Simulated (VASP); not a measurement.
All values below come from PBE GGA, VASP's PBE PAW potentials (set 64) (plane waves; VASP 6.6.1).

The input files of a VASP run:

### INCAR
```
ALGO = Normal
EDIFF = 1E-6
EDIFFG = -0.01
ENCUT = 350
GGA = PE
IBRION = 2
ISIF = 3
ISMEAR = 0
LASPH = .TRUE.
LCHARG = .FALSE.
LMAXMIX = 4
LREAL = .FALSE.
LWAVE = .FALSE.
NELM = 100
NSW = 60
PREC = Accurate
SIGMA = 0.05
SYSTEM = Sn
```

### POSCAR
```
Sn
1.0
  0.0000000000   3.2445000000   3.2445000000
  3.2445000000   0.0000000000   3.2445000000
  3.2445000000   3.2445000000   0.0000000000
Sn
2
direct
  0.0000000000   0.0000000000   0.0000000000
  0.2500000000   0.2500000000   0.2500000000
```

KPOINTS:
```
Automatic mesh
0
Gamma
6 6 6
0 0 0
```

POTCAR, in this order: Sn_d (PBE.64 set). Program: vasp_std.

The run wrote:

File OUTCAR:
```
 ion  position               nearest neighbor table
   1  0.000  0.000  0.000-   2 2.81   2 2.81   2 2.81   2 2.81
   2  0.250  0.250  0.250-   1 2.81   1 2.81   1 2.81   1 2.81
  LATTYP: Found a face centered cubic cell.
 ALAT       =     6.4890000000
 Subroutine PRICEL returns:
 Original cell was already a primitive cell.
 Subroutine GETGRP returns: Found 48 space group operations
The static configuration has the point symmetry T_d .
 The point group associated with its full space group is O_h .
The dynamic configuration has the point symmetry T_d .
 Subroutine INISYM returns: Found 48 space group operations
 Subroutine IBZKPT returns following result:
 Found     16 irreducible k-points:

 Following reciprocal coordinates:
            Coordinates               Weight
  0.000000  0.000000  0.000000      1.000000
  0.166667  0.000000  0.000000      8.000000
  0.333333  0.000000  0.000000      8.000000
  0.500000  0.000000  0.000000      4.000000
  0.166667  0.166667  0.000000      6.000000
  0.333333  0.166667  0.000000     24.000000
  0.500000  0.166667  0.000000     24.000000
 -0.333333  0.166667  0.000000     24.000000
 -0.166667  0.166667  0.000000     12.000000
  0.333333  0.333333  0.000000      6.000000
  0.500000  0.333333  0.000000     24.000000
 -0.333333  0.333333  0.000000     12.000000
  0.500000  0.500000  0.000000      3.000000
  0.500000  0.333333  0.166667     24.000000
 -0.333333  0.333333  0.166667     24.000000
 -0.333333  0.500000  0.166667     12.000000
   k-points           NKPTS =     16   k-points in BZ     NKDIM =     16   number of bands    NBANDS=     18
   number of dos      NEDOS =    301   number of ions     NIONS =      2
   total plane-waves  NPLWV =  21952
   dimension x,y,z NGX =    28 NGY =   28 NGZ =   28
   dimension x,y,z NGXF=    56 NGYF=   56 NGZF=   56
   ions per type =               2
   PREC   = accura    normal or accurate (medium, high low for compatibility)
   ISTART =      0    job   : 0-new  1-cont  2-samecut
   ICHARG =      2    charge: 1-file 2-atom 10-const
   ISPIN  =      1    spin polarized calculation?
   LNONCOLLINEAR =      F non collinear calculations
   LSORBIT =      F    spin-orbit coupling
   INIWAV =      1    electr: 0-lowe 1-rand  2-diag
   ENCUT  =  350.0 eV  25.72 Ry    5.07 a.u.   7.00  7.00  7.00*2*pi/ulx,y,z
   NELM   =    100;   NELMIN=  2; NELMDL= -5     # of ELM steps
   EDIFF  = 0.1E-05   stopping-criterion for ELM
   LREAL  =      F    real-space projection
   NLSPLINE    = F    spline interpolate recip. space projectors
   LMAXMIX     =    4 max onsite mixed and CHGCAR
   VOSKOWN=      0    Vosko Wilk Nusair interpolation
   EDIFFG = -.1E-01   stopping-criterion for IOM
   NSW    =     60    number of steps for IOM
   NBLOCK =      1;   KBLOCK =     60    inner block; outer block
   IBRION =      2    ionic relax: 0-MD 1-quasi-New 2-CG
   NFREE  =      1    steps in history (QN), initial steepest desc. (CG)
   ISIF   =      3    stress and relaxation
   ISYM   =      2    0-nonsym 1-usesym 2-fastsym
   TEIN   =    0.0    initial temperature
   TEBEG  =    0.0;   TEEND  =   0.0 temperature during run
   SMASS  =  -3.00    Nose mass-parameter (am)
   PSTRESS=    0.0 pullay stress
   NELECT =      28.0000    total number of electrons
   EFERMI =   0.00;   METHOD = LEGACY
   ISMEAR =     0;   SIGMA  =   0.05  broadening in eV -4-tet -1-fermi 0-gaus
   IALGO  =     38    algorithm
   LDIAG  =      T    sub-space diagonalisation (order eigenvalues)
   IMIX   =      4    mixing-type and parameters
     AMIX     =   0.40;   BMIX     =  1.00
     AMIX_MAG =   1.60;   BMIX_MAG =  1.00
     AMIN     =   0.10
   GGA     = PE    functional components
   VOSKOWN =     0    Vosko Wilk Nusair interpolation
...
```

File OSZICAR:
```
       N       E                     dE             d eps       ncg     rms          rms(c)
DAV:   1     0.187329556346E+03    0.18733E+03   -0.12428E+04   580   0.182E+03
DAV:   2     0.103442697145E+02   -0.17699E+03   -0.17452E+03   578   0.382E+02
DAV:   3    -0.710345327021E+01   -0.17448E+02   -0.17308E+02   620   0.136E+02
DAV:   4    -0.764784453417E+01   -0.54439E+00   -0.54259E+00   664   0.264E+01
DAV:   5    -0.766683696934E+01   -0.18992E-01   -0.18991E-01   786   0.437E+00    0.325E+00
DAV:   6    -0.762373993810E+01    0.43097E-01   -0.27603E-02   686   0.228E+00    0.192E+00
DAV:   7    -0.760312554003E+01    0.20614E-01   -0.52026E-02   650   0.250E+00    0.170E-01
DAV:   8    -0.760501608958E+01   -0.18905E-02   -0.52616E-03   606   0.897E-01    0.586E-02
DAV:   9    -0.760542320357E+01   -0.40711E-03   -0.58585E-04   648   0.160E-01    0.158E-02
DAV:  10    -0.760543461477E+01   -0.11411E-04   -0.32723E-05   664   0.544E-02    0.567E-03
DAV:  11    -0.760543904799E+01   -0.44332E-05   -0.85768E-06   464   0.197E-02    0.164E-03
DAV:  12    -0.760543916258E+01   -0.11460E-06   -0.32257E-07   412   0.683E-03
   1 F= -.76054392E+01 E0= -.76051717E+01  d E =-.760544E+01
       N       E                     dE             d eps       ncg     rms          rms(c)
DAV:   1    -0.100692984816E+02   -0.24639E+01   -0.60129E+01   638   0.148E+02    0.813E+00
DAV:   2    -0.815940460754E+01    0.19099E+01   -0.31313E+00   724   0.304E+01    0.380E+00
DAV:   3    -0.766574539418E+01    0.49366E+00   -0.16384E+00   748   0.205E+01    0.511E-01
DAV:   4    -0.764326919293E+01    0.22476E-01   -0.82442E-02   738   0.385E+00    0.193E-01
DAV:   5    -0.764071834083E+01    0.25509E-02   -0.43647E-03   740   0.103E+00    0.673E-02
DAV:   6    -0.764047981740E+01    0.23852E-03   -0.67883E-04   682   0.282E-01    0.215E-02
DAV:   7    -0.764048121901E+01   -0.14016E-05   -0.19023E-05   692   0.521E-02    0.660E-03
DAV:   8    -0.764049096787E+01   -0.97489E-05   -0.14855E-05   454   0.197E-02    0.410E-03
DAV:   9    -0.764049047836E+01    0.48951E-06   -0.20926E-06   402   0.258E-02
   2 F= -.76404905E+01 E0= -.76402282E+01  d E =-.350513E-01
       N       E                     dE             d eps       ncg     rms          rms(c)
DAV:   1    -0.784280963239E+01   -0.20232E+00   -0.42168E+00   636   0.341E+01    0.237E+00
DAV:   2    -0.768350869503E+01    0.15930E+00   -0.29357E-01   724   0.921E+00    0.105E+00
DAV:   3    -0.764776956892E+01    0.35739E-01   -0.10676E-01   742   0.532E+00    0.161E-01
DAV:   4    -0.764594963099E+01    0.18199E-02   -0.36963E-03   612   0.729E-01    0.358E-02
DAV:   5    -0.764587691382E+01    0.72717E-04   -0.17668E-04   810   0.106E-01    0.186E-02
DAV:   6    -0.764587590688E+01    0.10069E-05   -0.27880E-05   584   0.722E-02    0.906E-03
DAV:   7    -0.764587783137E+01   -0.19245E-05   -0.19253E-06   500   0.118E-02    0.147E-03
DAV:   8    -0.764587799377E+01   -0.16240E-06   -0.10371E-06   438   0.644E-03
   3 F= -.76458780E+01 E0= -.76456168E+01  d E =-.404388E-01
```

File OUTCAR:
```
------------------------ aborting loop because EDIFF is reached ----------------------------------------
  FORCE on cell =-STRESS in cart. coord.  units (eV):
  Direction    XX          YY          ZZ          XY          YZ          ZX
  --------------------------------------------------------------------------------------
  Total       -0.0051063     -0.0051063     -0.0051063      0.0000000      0.0000000     -0.0000000
  in kB       -0.1121743     -0.1121743     -0.1121743      0.0000000      0.0000000     -0.0000000
  external PRESSURE =      -0.1121743 kB  Pullay stress =       0.0000000 kB
  volume of cell :       72.93
      direct lattice vectors                 reciprocal lattice vectors
     0.000000000  3.316130963  3.316130963    -0.150778122  0.150778122  0.150778122
     3.316130963  0.000000000  3.316130963     0.150778122 -0.150778122  0.150778122
     3.316130963  3.316130963  0.000000000     0.150778122  0.150778122 -0.150778122
 POSITION                                       TOTAL-FORCE (eV/Angst)
 -----------------------------------------------------------------------------------
      0.00000      0.00000      0.00000         0.000000      0.000000      0.000000
      1.65807      1.65807      1.65807        -0.000000     -0.000000     -0.000000
 -----------------------------------------------------------------------------------
    total drift:                                0.000000      0.000000      0.000000
  FREE ENERGIE OF THE ION-ELECTRON SYSTEM (eV)
  ---------------------------------------------------
  free  energy   TOTEN  =        -7.6458779938 eV

  energy  without entropy=       -7.6453555786  energy(sigma->0) =       -7.64561679

 reached required accuracy - stopping structural energy minimisation
```
(Selected blocks of OUTCAR.)

**CONTCAR**
```
Sn
   1.00000000000000
     0.0000000000000000    3.3161309633801679    3.3161309633801679
     3.3161309633801679    0.0000000000000000    3.3161309633801679
     3.3161309633801679    3.3161309633801679    0.0000000000000000
  Sn
     2
Direct
     0.0000000000000000    0.0000000000000000    0.0000000000000000
     0.2500000000000000    0.2500000000000000    0.2500000000000000
```

File OUTCAR:
```
 val. band max:        4.6650974295   @ k =   0.1667   0.0000   0.0000

 cond. band min:       4.8540653505   @ k =   0.5000   0.0000   0.0000


 Fermi energy:         4.8540651444

 k-point     1 :       0.0000    0.0000    0.0000
  band No.  band energies     occupation
      1     -16.5709      2.00000
      2     -16.5709      2.00000
      3     -16.5709      2.00000
      4     -16.5203      2.00000
      5     -16.5203      2.00000
      6     -16.2601      2.00000
      7     -16.2601      2.00000
      8     -16.2601      2.00000
      9     -16.2577      2.00000
     10     -16.2577      2.00000
     11      -5.2034      2.00000
     12       3.8994      2.00000
     13       5.0676      0.00000
     14       5.0676      0.00000
     15       5.0676      0.00000
     16       7.1286      0.00000
     17       7.1286      0.00000
     18       7.1286      0.00000

 k-point     2 :       0.1667    0.0000    0.0000
  band No.  band energies     occupation
      1     -16.5845      2.00000
      2     -16.5845      2.00000
      3     -16.5655      2.00000
      4     -16.5011      2.00000
      5     -16.5011      2.00000
      6     -16.2883      2.00000
      7     -16.2883      2.00000
      8     -16.2672      2.00000
      9     -16.2337      2.00000
     10     -16.2337      2.00000
     11      -4.9546      2.00000
     12       2.1065      2.00000
     13       4.6651      2.00000
     14       4.6651      2.00000
     15       5.3842      0.00000
     16       7.6522      0.00000
     17       7.6522      0.00000
     18       8.1625      0.00000

 k-point     3 :       0.3333    0.0000    0.0000
  band No.  band energies     occupation
      1     -16.5982      2.00000
      2     -16.5982      2.00000
      3     -16.5540      2.00000
      4     -16.4774      2.00000
      5     -16.4774      2.00000
      6     -16.3088      2.00000
      7     -16.3088      2.00000
      8     -16.2816      2.00000
      9     -16.2193      2.00000
...
```

Energy and stress use the plane-wave basis of the starting cell. Unless said otherwise, spin-orbit coupling is left out, though it shifts the bands of the heavy elements here.

The compound is Sn in the diamond structure, grey tin, stable below 13 °C. This run relaxes it. The band edges that VASP prints don't mark a gap: the threefold level at Γ, at 5.07 eV, lies above the Fermi level and the lowest conduction level at (0.5, 0, 0), so the bands overlap and the run is metallic. The 6 × 6 × 6 mesh is coarse for such a band overlap. Symmetry was kept, so distortions that lower it aren't found.
